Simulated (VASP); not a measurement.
All values below come from PBEsol GGA, VASP's PBE PAW potentials (set 64) (plane waves; VASP).

Gaps are without spin-orbit coupling.

- volume per atom: 5.87 Å³/atom
- band gap (over mesh and band path): 4.28 eV
- smallest direct gap (over mesh and band path): 8.79 eV
- Hill bulk modulus: 388 GPa
- Hill shear modulus: 389 GPa

Q: Which relaxed crystal gives these values?
A. TiO2, Pbcn (60)
B. Ga2O3, R-3c (167)
C. GaSe, P6_3/mmc (194)
D. BN, F-43m (216)

A: D, BN, F-43m (216)
